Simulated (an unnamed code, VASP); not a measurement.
# Sn2TeO: VASP beside the unnamed code, part 2 of 2

Aim: how closely do two programs agree when they are given the same cell, functional and k mesh? The cell is generated by rule, not measured, and may not be a known phase. The cell is taken from a series of runs on this material, whose earlier steps may have relaxed, scaled, displaced or heated it; both programs get it as it stands.

VASP 6.6.1 and the unnamed code.

So far. Step 5 (VASP: single point, PBEsol, pair 2): The run ends at a pressure of 0.00 GPa, with forces up to 0.13 eV/Å.

## Step 6: unnamed code: single point, PBEsol, pair 2

Level of this step: the unnamed code beside VASP: Kohn-Sham DFT, plane waves, PBEsol (unnamed code).

The same cell, functional, mesh and smearing now go to the unnamed code, which takes its cutoff from its data sets.

The cell is taken from a series of runs on this material, whose earlier steps may have relaxed, scaled, displaced or heated it; both programs get it as it stands.

input.yaml

```yaml
crystal:
  lattice:
    - [0.0, 0.0, -4.4974265172]
    - [-4.6545958854, -4.6545958854, 0.0]
    - [-4.6545958854, 4.6545958854, 0.0]
  atoms:
    - { symbol: Sn, position: [0.6671245385, 0.2507445198, 0.2507445198] }
    - { symbol: Sn, position: [0.6671245385, 0.7492554802, 0.7492554802] }
    - { symbol: Sn, position: [0.3328754615, 0.2492554802, 0.7507445198] }
    - { symbol: Sn, position: [0.3328754615, 0.7507445198, 0.2492554802] }
    - { symbol: O, position: [-0.0088939752, 0.5, 0.5] }
    - { symbol: O, position: [0.0088939752, 1.0, 1.0] }
    - { symbol: Te, position: [0.0, 0.0, 0.5] }
    - { symbol: Te, position: [0.0, 0.5, 0.0] }
kpoints:
  mp_grid: { grid: [8, 6, 6] }
hamiltonian:
  xc: pbesol
scf:
  occupations: { method: methfessel_paxton, width: 0.2 }
output:
  forces: true
  stress: true
  eigenvalues: true
```

Launch:

```console
dft run input.yaml --threads 4 --pin off --max-ram 14336MiB --backend cpu --events-out ev --progress --plain --runs-dir out
```

Numbers of over 12 decimals in the logs are rounded to 6 here.

Log:

```text
[...]
Crystal: 8 atoms, lattice volume = 194.876 Å³
Basis set: ecut = 420 eV, 3819 PW (Γ), exchange–correlation on 64×90×90 points (8 copies of the dense FFT grid, shifted against one another)
Bands: 60, of which v1, the nominal top of the filled ones, is band 50 counted from 1 (49 counted from 0)
Symmetry: 8 space group operations
[...]
k-points: 50 of 288 (time reversal used)
[...]
k-point 0: bands = [... 46 lower, 7.9394, 7.9471, 7.9471, 9.1417, 9.1417, 9.2816, 10.4122, 11.4548, ... 6 higher]
  k-point 1: bands = [... 46 lower, 7.7464, 8.0925, 8.1388, 8.7674, 9.1116, 9.9879, 10.7463, 11.5093, ... 6 higher]
  k-point 2: bands = [... 46 lower, 7.8007, 7.8363, 8.4597, 9.0232, 9.3550, 10.8058, 10.8217, 11.2028, ... 6 higher]
  k-point 49: bands = [... 46 lower, 7.9719, 7.9719, 8.2485, 8.2485, 10.6398, 10.6398, 11.0674, 11.0674, ... 6 higher]
[key lines of the parts left out:]
SCF converged after 8 iterations
Free energy (F): -38718.750456 eV
Fermi energy:    8.982345 eV
P = ⅓ Tr σ = -0.0090 GPa (-0.090 kbar)
```

The job ended after 16 s (4 threads of Arm Neoverse V1, shared host; peak memory 0.73 GiB).

The run ends at a pressure of -0.01 GPa, with forces up to 0.12 eV/Å.

## Step 7: Differences

What differs besides the data sets and the points named for the pairs above, as far as they apply: the data sets hold 100 valence electrons in the unnamed code (on its default PAW (the set named soft_2) files) and 80 in VASP. Total energies have different zeros and are not compared.

Compared:

| quantity | unnamed code | VASP | difference |
| --- | --- | --- | --- |
| pressure (GPa) | -0.01 | 0.00 | -0.01 |

Forces (eV/Å; atoms numbered as in POSCAR):

| atom | unnamed code x, y, z | VASP x, y, z |
| --- | --- | --- |
| Sn1 | -0.123, 0.000, 0.012 | -0.122, 0.000, 0.032 |
| Sn2 | 0.123, 0.000, 0.012 | 0.122, 0.000, 0.032 |
| Sn3 | 0.000, 0.123, -0.012 | 0.000, 0.122, -0.032 |
| Sn4 | 0.000, -0.123, -0.012 | 0.000, -0.122, -0.032 |
| O5 | 0.000, 0.000, 0.095 | 0.000, 0.000, 0.094 |
| O6 | 0.000, 0.000, -0.095 | 0.000, 0.000, -0.094 |
| Te7 | 0.000, 0.000, 0.000 | 0.000, 0.000, 0.000 |
| Te8 | 0.000, 0.000, 0.000 | 0.000, 0.000, 0.000 |

The forces differ by 8.3 meV/Å r.m.s., which is 14.2 % of the r.m.s. force of 0.058 eV/Å (both taken over all components).

## Step 8: VASP: single point, PBEsol, pair 3

With cell and atoms fixed, the geometry can't cause a difference; cores, projectors, grids and the points listed under the comparison can.

INCAR

```
SYSTEM = Sn2TeO
PREC = Accurate
ENCUT = 600
EDIFF = 1E-06
NELM = 120
ISMEAR = 1
SIGMA = 0.2
LREAL = .FALSE.
ALGO = Normal
GGA = PS
NBANDS = 49
LORBIT = 11
LWAVE = .FALSE.
LCHARG = .FALSE.
ISIF = 2
LASPH = .TRUE.
GGA_COMPAT = .FALSE.
KPAR = 2
```

POSCAR

```
Sn2TeO
1.0
    0.0000000000      0.0000000000     -4.4974265172
   -4.6545958854     -4.6545958854      0.0000000000
   -4.6545958854      4.6545958854      0.0000000000
Sn O Te
4 2 2
Direct
    0.6671245385      0.2514890396      0.2514890396
    0.6671245385      0.7485109604      0.7485109604
    0.3328754615      0.2485109604      0.7514890396
    0.3328754615      0.7514890396      0.2485109604
    0.9822120496      0.5000000000      0.5000000000
    0.0177879504      0.0000000000      0.0000000000
    0.0000000000      0.0000000000      0.5000000000
    0.0000000000      0.5000000000      0.0000000000
```

KPOINTS

```
Automatic mesh
0
Gamma
8 6 6
0 0 0
```

The projector-augmented-wave data sets are Sn_d, O and Te (PBE family, release 64).

Launch:

```console
mpirun -np 2 vasp_std
```

Log:

```text
[... set-up lines as in an earlier step ...]
 entering main loop
       N       E                     dE             d eps       ncg     rms          rms(c)
DAV:   1     0.939944162782E+03    0.93994E+03   -0.39566E+04  5356   0.237E+03
DAV:   2     0.137908541892E+03   -0.80204E+03   -0.77527E+03  4916   0.680E+02
DAV:   3    -0.255918507955E+02   -0.16350E+03   -0.15321E+03  5766   0.224E+02
DAV:   4    -0.395400666229E+02   -0.13948E+02   -0.13631E+02  5776   0.652E+01
[...]
DAV:  14    -0.345776471252E+02    0.26127E-05   -0.99483E-05  5998   0.414E-02    0.584E-02
DAV:  15    -0.345776320082E+02    0.15117E-04   -0.28301E-05  5417   0.264E-02    0.377E-02
DAV:  16    -0.345776319794E+02    0.28776E-07   -0.60259E-06  4270   0.178E-02
   1 F= -.34577632E+02 E0= -.34580301E+02  d E =0.800779E-02
```

Parts of OUTCAR (step 8):

```text
  Total       -0.0617397     -0.0617397      0.1868647      0.0000000      0.0000000      0.0000000
  in kB       -0.5075950     -0.5075950      1.5363133      0.0000000      0.0000000      0.0000000
  external PRESSURE =       0.1737078 kB  Pullay stress =       0.0000000 kB

 POSITION                                       TOTAL-FORCE (eV/Angst)
 -----------------------------------------------------------------------------------
     -2.34116      0.00000     -3.00034        -0.243591      0.000000      0.041525
     -6.96803      0.00000     -3.00034         0.243591      0.000000      0.041525
     -4.65460      2.34116     -1.49708         0.000000      0.243591     -0.041525
     -4.65460     -2.34116     -1.49708         0.000000     -0.243591     -0.041525
     -4.65460      0.00000     -4.41743         0.000000      0.000000      0.184767
      0.00000      0.00000     -0.08000         0.000000      0.000000     -0.184767
     -2.32730      2.32730      0.00000         0.000000      0.000000      0.000000
     -2.32730     -2.32730      0.00000         0.000000     -0.000000      0.000000
 -----------------------------------------------------------------------------------
    total drift:                                0.000000      0.000000     -0.000000

  FREE ENERGIE OF THE ION-ELECTRON SYSTEM (eV)
  ---------------------------------------------------
  free  energy   TOTEN  =       -34.5776319794 eV

  energy  without entropy=      -34.5856397647  energy(sigma->0) =      -34.58030124

[... 2 parts as in an earlier step ...]

[... 1 further part left out ...]
[key lines of the parts left out:]
E-fermi :   6.2217
```

The run ends at a pressure of 0.02 GPa, with forces up to 0.25 eV/Å.

## Step 9: unnamed code: single point, PBEsol, pair 3

The same cell, functional, mesh and smearing now go to the unnamed code, which takes its cutoff from its data sets.

The cell is taken from a series of runs on this material, whose earlier steps may have relaxed, scaled, displaced or heated it; both programs get it as it stands.

input.yaml, the sections that differ from step 6:

```yaml
crystal:
  lattice:
    - [0.0, 0.0, -4.4974265172]
    - [-4.6545958854, -4.6545958854, 0.0]
    - [-4.6545958854, 4.6545958854, 0.0]
  atoms:
    - { symbol: Sn, position: [0.6671245385, 0.2514890396, 0.2514890396] }
    - { symbol: Sn, position: [0.6671245385, 0.7485109604, 0.7485109604] }
    - { symbol: Sn, position: [0.3328754615, 0.2485109604, 0.7514890396] }
    - { symbol: Sn, position: [0.3328754615, 0.7514890396, 0.2485109604] }
    - { symbol: O, position: [-0.0177879504, 0.5, 0.5] }
    - { symbol: O, position: [0.0177879504, 1.0, 1.0] }
    - { symbol: Te, position: [0.0, 0.0, 0.5] }
    - { symbol: Te, position: [0.0, 0.5, 0.0] }
# kpoints, hamiltonian, scf, output: as in step 6
```

Launch:

```console
dft run input.yaml --threads 4 --pin off --max-ram 14336MiB --backend cpu --events-out ev --progress --plain --runs-dir out
```

Log:

```text
[...]
Crystal: 8 atoms, lattice volume = 194.876 Å³
Basis set: ecut = 420 eV, 3819 PW (Γ), exchange–correlation on 64×90×90 points (8 copies of the dense FFT grid, shifted against one another)
Bands: 60, of which v1, the nominal top of the filled ones, is band 50 counted from 1 (49 counted from 0)
Symmetry: 8 space group operations
[...]
k-points: 50 of 288 (time reversal used)
[...]
k-point 0: bands = [... 46 lower, 7.9440, 7.9440, 7.9808, 9.1338, 9.1338, 9.2821, 10.4132, 11.4539, ... 6 higher]
  k-point 1: bands = [... 46 lower, 7.7630, 8.0742, 8.1559, 8.7707, 9.1041, 9.9876, 10.7439, 11.4971, ... 6 higher]
  k-point 2: bands = [... 46 lower, 7.8039, 7.8431, 8.4565, 9.0169, 9.3622, 10.8074, 10.8224, 11.2029, ... 6 higher]
  k-point 49: bands = [... 46 lower, 7.9724, 7.9724, 8.2486, 8.2486, 10.6401, 10.6401, 11.0031, 11.0031, ... 6 higher]
[key lines of the parts left out:]
SCF converged after 8 iterations
Free energy (F): -38718.766957 eV
Fermi energy:    8.983195 eV
P = ⅓ Tr σ = 0.0098 GPa (0.098 kbar)
```

Elapsed: 16 s, on 4 threads of Arm Neoverse V1, shared host; peak memory 0.73 GiB.

The run ends at a pressure of 0.01 GPa, with forces up to 0.25 eV/Å.

## Step 10: Side by side

What differs besides the data sets and the points named for the pairs above, as far as they apply: the data sets hold 100 valence electrons in the unnamed code (on its default PAW (the set named soft_2) files) and 80 in VASP. Total energies have different zeros and are not compared.

The two programs side by side:

| quantity | unnamed code | VASP | difference |
| --- | --- | --- | --- |
| pressure (GPa) | 0.01 | 0.02 | -0.01 |

Forces (eV/Å; atoms numbered as in POSCAR):

```
atom        unnamed x, y, z           VASP x, y, z
 Sn1   -0.246, 0.000, 0.021   -0.244, 0.000, 0.042
 Sn2    0.246, 0.000, 0.021    0.244, 0.000, 0.042
 Sn3   0.000, 0.246, -0.021   0.000, 0.244, -0.042
 Sn4  0.000, -0.246, -0.021  0.000, -0.244, -0.042
  O5    0.000, 0.000, 0.189    0.000, 0.000, 0.185
  O6   0.000, 0.000, -0.189   0.000, 0.000, -0.185
 Te7    0.000, 0.000, 0.000    0.000, 0.000, 0.000
 Te8    0.000, 0.000, 0.000    0.000, 0.000, 0.000
```

The forces differ by 8.4 meV/Å r.m.s., which is 7.4 % of the r.m.s. force of 0.114 eV/Å (both taken over all components).

## Step 11: Results

```json
{
 "r.m.s. force difference (single point, PBEsol, pair 1)": "0.71 % of the r.m.s. force",
 "r.m.s. force difference (single point, PBEsol, pair 2)": "8.3 meV/Å",
 "r.m.s. force difference (single point, PBEsol, pair 3)": "8.4 meV/Å"
}
```

In words: The r.m.s. force difference is 8.4 meV/Å (single point, PBEsol, pair 3), within the 12 meV/Å picked in this series as the mark of a large difference. The data sets hold unlike numbers of valence electrons (50 in the unnamed code and 40 in VASP and 100 in the unnamed code and 80 in VASP), so part of the differences may come from the potentials. 5 further pairs of this series are not shown here. Such differences can come from data sets, numerical settings and the points named under the comparisons, not from the functional's error against experiment.

[Lines on the potential files, build, host, timing and source positions are cut from VASP's logs without a mark.]

[Logs are printed without paths, hosts, clocks, repeated set-up lines and the standing remarks that a program may print on its own settings, such as how far it seeks lower states.]

[Hosts, paths, dates, database ids (printed as entryN), source tags and the programs' standing remarks are cut or masked in the printed files.]

[VASP runs that did not converge can be left out without a line of their own.]
